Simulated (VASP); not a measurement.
```xyz
4
Lattice="3.7704 0.0000 0.0000 0.0000 3.6933 0.0000 0.0000 0.0000 4.7863" Properties=species:S:1:pos:R:3 pbc="T T T"
Sn     1.8852     0.0000     3.6472
Sn     0.0000     1.8467     1.1391
O      1.8852     1.8467     0.0000
O      0.0872     0.0000     0.0000
```

The base run (VASP): PBE GGA, plane waves, VASP's PBE PAW potentials (set 64). Settings: 520 eV cut-off, 5×6×4 Γ-centred mesh, Gaussian smearing of 0.050 eV, potentials Sn_d O.

One setting is varied; ΔE counts from the most expensive setting. The base run took about 40 core-seconds. Costs are core time on shared hosts, one run each; read them as rough ratios.

Pressures at a finite cut-off, here 520 eV, hold a Pulay part, which wasn't tested here.

```json
[
 {"setting": "KPOINTS 1×1×1 Γ-centred mesh", "cost over the base run": "about 1/9", "electronic steps": "15", "ΔE (meV/atom)": "1096.8", "pressure (GPa)": "24.48"},
 {"setting": "KPOINTS 4×5×3 Γ-centred mesh", "cost over the base run": "within a factor of 2", "electronic steps": "15", "ΔE (meV/atom)": "0.1", "pressure (GPa)": "10.63"},
 {"setting": "base run", "cost over the base run": "reference", "electronic steps": "15", "ΔE (meV/atom)": "0.3", "pressure (GPa)": "10.67"},
 {"setting": "KPOINTS 6×7×5 Γ-centred mesh", "cost over the base run": "within a factor of 2", "electronic steps": "15", "ΔE (meV/atom)": "0.1", "pressure (GPa)": "10.63"},
 {"setting": "KPOINTS 7×8×5 Γ-centred mesh", "cost over the base run": "within a factor of 2", "electronic steps": "15", "ΔE (meV/atom)": "0.1", "pressure (GPa)": "10.62"},
 {"setting": "KPOINTS 8×9×6 Γ-centred mesh", "cost over the base run": "…", "electronic steps": "15", "ΔE (meV/atom)": "0.1", "pressure (GPa)": "…"},
 {"setting": "KPOINTS 9×11×7 Γ-centred mesh", "cost over the base run": "about 4 times", "electronic steps": "15", "ΔE (meV/atom)": "0.0", "pressure (GPa)": "10.56"}
]
```

### Question
Fill in the missing entries.

### Answer

- KPOINTS 8×9×6 Γ-centred mesh, cost over the base run: about 3 times
- KPOINTS 8×9×6 Γ-centred mesh, pressure (GPa): 10.57

Left out are runs that failed, have no time on record or changed the cell.

The compound is SnO in the litharge structure. The cell was not relaxed at this level, it is distorted from the ideal structure.
